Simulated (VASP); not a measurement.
An input for the unnamed code (written as the equivalent of a VASP run, and not itself run):

Unnamed-code input:
```yaml
crystal:
  lattice:
    - [3.7353900, 0.0000000, 0.0000000]
    - [0.0000000, 3.7353900, 0.0000000]
    - [0.0000000, 0.0000000, 3.7353900]
  atoms:
    - { symbol: Cu, position: [0.0029270, 0.4914510, 0.5047270] }
    - { symbol: Cu, position: [0.4968850, 0.0103920, 0.4929340] }
    - { symbol: Cu, position: [0.4943200, 0.4964600, 0.0049050] }
    - { symbol: Au, position: [0.0058680, 0.0016970, -0.0025660] }
kpoints:
  mp_grid: { grid: [7, 7, 7], shift: [0.5, 0.5, 0.5] }
hamiltonian:
  xc: pbesol
  pseudopotentials: { kind: paw }
scf:
  occupations: { method: methfessel_paxton, width: 0.2 }
  max_iter: 100
output: { forces: true, stress: true, eigenvalues: true }
```

Problem. Translate this input to VASP (INCAR, KPOINTS, POSCAR, choice of POTCAR).

Solution. This is not unique; one that fits is 
INCAR:
```
ALGO = Normal
EDIFF = 1E-6
ENCUT = 300
GGA = PS
ISIF = 2
ISMEAR = 1
LASPH = .True.
LCHARG = .False.
LMAXMIX = 6
LREAL = .False.
LWAVE = .False.
NELM = 100
PREC = Accurate
SIGMA = 0.2
SYSTEM = Cu3Au
```

File KPOINTS:
```
Regular mesh
0
gamma
  7 7 7
0.5 0.5 0.5
```

POSCAR:
```
Cu3Au
1
    3.7353900000     0.0000000000     0.0000000000
    0.0000000000     3.7353900000     0.0000000000
    0.0000000000     0.0000000000     3.7353900000
Cu Au
3 1
Direct
  0.0029270000   0.4914510000   0.5047270000
  0.4968850000   0.0103920000   0.4929340000
  0.4943200000   0.4964600000   0.0049050000
  0.0058680000   0.0016970000  -0.0025660000
```

POTCAR, in this order: Cu Au (PBE.64 set). Program: vasp_std.

What does not carry over: each code has its own PAW files, so the cut-off isn't converted (ENCUT is set for VASP's; basis.ecutwfc is left out, and the unnamed code then takes the one that its files recommend); the unnamed code stops its SCF on the density residual and VASP on the energy change (EDIFF).

The structure comes from a computed database's Cu3Au entry; how it stands against other phases isn't given here. The cell was not relaxed at this level, atoms are displaced from their ideal sites.
